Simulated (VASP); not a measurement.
VASP runs on SnTe (rock salt) share one base input (PBE GGA, plane waves, VASP's PBE PAW potentials (set 64)) and change the settings named in each case.

File POSCAR:
```
SnTe
1
    0.0000000000     3.2496880000     3.1488870000
    3.2323180000     0.0000000000     3.1488870000
    3.2323180000     3.2496880000     0.0000000000
Sn Te
1 1
Direct
  0.0000000000   0.0000000000   0.0000000000
  0.4877460000   0.5122540000   0.5122540000
```

### INCAR
```
EDIFF=1E-6   ! SCF stop (eV)
ALGO=Normal   ! blocked Davidson
NELM=100
LCHARG=.False.
ISIF=2   ! forces and stress, cell fixed
GGA=PE   ! PBE
SYSTEM=SnTe
LREAL=.False.   ! projection in real space or not
ISMEAR=0
LASPH=.True.
LMAXMIX=4   ! l cut-off of mixed one-centre charges
ENCUT=400   ! plane-wave cut-off (eV)
PREC=Accurate
SIGMA=0.05
LWAVE=.False.
```

### KPOINTS
```
Automatic mesh
0
G
  7 7 7
0 0 0
```

POTCAR, in this order: Sn_d Te (PBE.64 set). Program: vasp_std.

```tsv
change	E(σ→0) (eV/atom)	pressure (GPa)	largest force (eV/Å)	irreducible k-points
base run	-3.7780	-0.13	0.028	64
KPOINTS 2×2×2 Monkhorst-Pack mesh	-4.0753	-1.61	0.086	4
KPOINTS 4×4×4 Monkhorst-Pack mesh	-3.7788	0.07	0.026	32
KPOINTS 6×6×6 Monkhorst-Pack mesh	-3.7764	-0.09	0.018	108
KPOINTS 9×9×9 Monkhorst-Pack mesh	-3.7771	-0.10	0.022	125
```
 Unless said otherwise, spin-orbit coupling is left out, though it shifts the bands of the heavy elements here.

Left out are runs that ran out of time, are held back, or changed the cell or the kind of run, fixed moments of cells without a moment, rows past the twelfth, gaps on odd meshes, pressures of charged cells and columns that move by less than the noise.

The compound is SnTe in the rock salt structure, which distorts at low temperature. The cell was not relaxed at this level, it is distorted from the ideal structure.
